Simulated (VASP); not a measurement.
Level of theory: PBEsol GGA, VASP's PBE PAW potentials (set 64) (plane waves; VASP 6.6.1).

VASP input:

**INCAR**
```
SYSTEM = PtSe
PREC = Accurate; ENCUT = 400; LREAL = .False.
LASPH = .True.; ICHARG = 11
EDIFF = 1E-7; NELM = 100; ALGO = Normal
LMAXMIX = 6
ISMEAR = 0; SIGMA = 0.05
GGA = PS
LWAVE = .False.; LCHARG = .False.; LORBIT = 11
```

**POSCAR**
```
PtSe
1
    3.6991629231     0.0000000000    -0.0000000000
   -1.8495814616     3.2035691460    -0.0000000000
   -0.0000000000    -0.0000000000     7.2091006168
Pt Se
2 2
Direct
  0.3333330000   0.6666670000   0.0179322789
  0.6666670000   0.3333330000   0.5179322789
  0.3333330000   0.6666670000   0.3570677211
  0.6666670000   0.3333330000   0.8570677211
```

KPOINTS:
```
k-points along high-symmetry lines
10
Line-mode
Reciprocal
  0.000000   0.000000   0.000000 ! GAMMA
  0.500000   0.000000   0.000000 ! M

  0.500000   0.000000   0.000000 ! M
  0.333333   0.333333   0.000000 ! K

  0.333333   0.333333   0.000000 ! K
  0.000000   0.000000   0.000000 ! GAMMA

  0.000000   0.000000   0.000000 ! GAMMA
  0.000000   0.000000   0.500000 ! A

  0.000000   0.000000   0.500000 ! A
  0.500000   0.000000   0.500000 ! L

  0.500000   0.000000   0.500000 ! L
  0.333333   0.333333   0.500000 ! H

  0.333333   0.333333   0.500000 ! H
  0.000000   0.000000   0.500000 ! A

  0.500000   0.000000   0.500000 ! L
  0.500000   0.000000   0.000000 ! M

  0.333333   0.333333   0.500000 ! H
  0.333333   0.333333   0.000000 ! K
```

POTCAR, in this order: Pt Se (PBE.64 set). Program: vasp_std. Read from the step before: CHGCAR.

Output

### OUTCAR
```
 ion  position               nearest neighbor table
   1  0.333  0.667  0.018-   4 2.43   4 2.43   4 2.43   3 2.44
   2  0.667  0.333  0.518-   3 2.43   3 2.43   3 2.43   4 2.44
   3  0.333  0.667  0.357-   2 2.43   2 2.43   2 2.43   1 2.44
   4  0.667  0.333  0.857-   1 2.43   1 2.43   1 2.43   2 2.44
  LATTYP: Found a hexagonal cell.
 ALAT       =     3.6991629231
 C/A-ratio  =     1.9488464733
 Subroutine PRICEL returns:
 Original cell was already a primitive cell.
 Subroutine GETGRP returns: Found 12 space group operations
The static configuration has the point symmetry C_3v.
 The point group associated with its full space group is C_6v.
The dynamic configuration has the point symmetry C_3v.
 Subroutine INISYM returns: Found 12 space group operations
   k-points           NKPTS =     90   k-points in BZ     NKDIM =     90   number of bands    NBANDS=     20
   number of dos      NEDOS =    301   number of ions     NIONS =      4
   total plane-waves  NPLWV =  27648
   dimension x,y,z NGX =    24 NGY =   24 NGZ =   48
   dimension x,y,z NGXF=    48 NGYF=   48 NGZF=   96
   ions per type =               2   2
   PREC   = accura    normal or accurate (medium, high low for compatibility)
   ISTART =      0    job   : 0-new  1-cont  2-samecut
   ICHARG =     11    charge: 1-file 2-atom 10-const
   ISPIN  =      1    spin polarized calculation?
   LNONCOLLINEAR =      F non collinear calculations
   LSORBIT =      F    spin-orbit coupling
   INIWAV =      1    electr: 0-lowe 1-rand  2-diag
   ENCUT  =  400.0 eV  29.40 Ry    5.42 a.u.   6.03  6.03 11.76*2*pi/ulx,y,z
   NELM   =    100;   NELMIN=  2; NELMDL= -5     # of ELM steps
   EDIFF  = 0.1E-06   stopping-criterion for ELM
   LREAL  =      F    real-space projection
   NLSPLINE    = F    spline interpolate recip. space projectors
   LMAXMIX     =    6 max onsite mixed and CHGCAR
   VOSKOWN=      0    Vosko Wilk Nusair interpolation
   EDIFFG = 0.1E-05   stopping-criterion for IOM
   NSW    =      0    number of steps for IOM
   NBLOCK =      1;   KBLOCK =      1    inner block; outer block
   IBRION =     -1    ionic relax: 0-MD 1-quasi-New 2-CG
   NFREE  =      0    steps in history (QN), initial steepest desc. (CG)
...
```

### OSZICAR
```
       N       E                     dE             d eps       ncg     rms          rms(c)
DAV:   1     0.154279199646E+03    0.15428E+03   -0.13041E+04  3608   0.116E+03
DAV:   2    -0.140642370055E+02   -0.16834E+03   -0.16095E+03  4348   0.243E+02
DAV:   3    -0.213540257281E+02   -0.72898E+01   -0.71433E+01  4256   0.513E+01
DAV:   4    -0.214581529773E+02   -0.10413E+00   -0.10392E+00  4032   0.670E+00
DAV:   5    -0.214603612162E+02   -0.22082E-02   -0.22071E-02  4292   0.900E-01
DAV:   6    -0.214604362544E+02   -0.75038E-04   -0.75034E-04  4196   0.152E-01
DAV:   7    -0.214604386424E+02   -0.23880E-05   -0.23879E-05  4368   0.256E-02
DAV:   8    -0.214604387347E+02   -0.92223E-07   -0.92343E-07  3800   0.461E-03
   1 F= -.21460439E+02 E0= -.21458448E+02  d E =-.398113E-02
```

File OUTCAR:
```
 val. band max:        5.8833009040   @ k =   0.3333   0.3333   0.1111

 cond. band min:       5.8976875980   @ k =   0.2593   0.2593   0.0000



 k-point     1 :       0.0000    0.0000    0.0000
  band No.  band energies     occupation
      1      -9.3441      2.00000
      2      -8.6586      2.00000
      3      -1.1298      2.00000
      4      -0.3921      2.00000
      5       0.4251      2.00000
      6       0.4252      2.00000
      7       0.8440      2.00000
      8       0.8440      2.00000
      9       2.5690      2.00000
     10       2.6393      2.00000
     11       2.6393      2.00000
     12       2.9013      2.00000
     13       2.9013      2.00000
     14       6.1017      0.00000
     15       6.4434      0.00000
     16       6.4434      0.00000
     17       7.7899      0.00000
     18       8.1477      0.00000
     19       8.1477      0.00000
     20       9.9647      0.00000

 k-point     2 :       0.0556    0.0000    0.0000
  band No.  band energies     occupation
      1      -9.3208      2.00000
      2      -8.6431      2.00000
      3      -1.0958      2.00000
      4      -0.3748      2.00000
      5       0.3770      2.00000
      6       0.4294      2.00000
      7       0.8126      2.00000
      8       0.8592      2.00000
      9       2.5363      2.00000
     10       2.6138      2.00000
     11       2.6404      2.00000
     12       2.9077      2.00000
     13       2.9202      2.00000
     14       6.1744      0.00000
     15       6.3189      0.00000
     16       6.4001      0.00000
     17       7.5135      0.00000
     18       8.1350      0.00000
     19       8.3121      0.00000
     20      10.1183      0.00000

 k-point     3 :       0.1111    0.0000    0.0000
  band No.  band energies     occupation
      1      -9.2524      2.00000
      2      -8.5983      2.00000
      3      -0.9976      2.00000
      4      -0.3302      2.00000
      5       0.2518      2.00000
      6       0.4394      2.00000
...
```

The density is held fixed in this step, so its total energy and stress have no physical meaning. The crystal is a metal in this calculation: 13 bands are filled at Γ but 17 at M. The "val. band max" and "cond. band min" are only the highest filled and lowest empty levels among the sampled k-points, and their difference is no band gap. Unless said otherwise, spin-orbit coupling is left out, though it shifts the bands of the heavy elements here.

The structure was generated: PtSe was put into the wurtzite type (P6_3mc), which need not be its known phase. It was relaxed first, which changed the volume by -17 %.
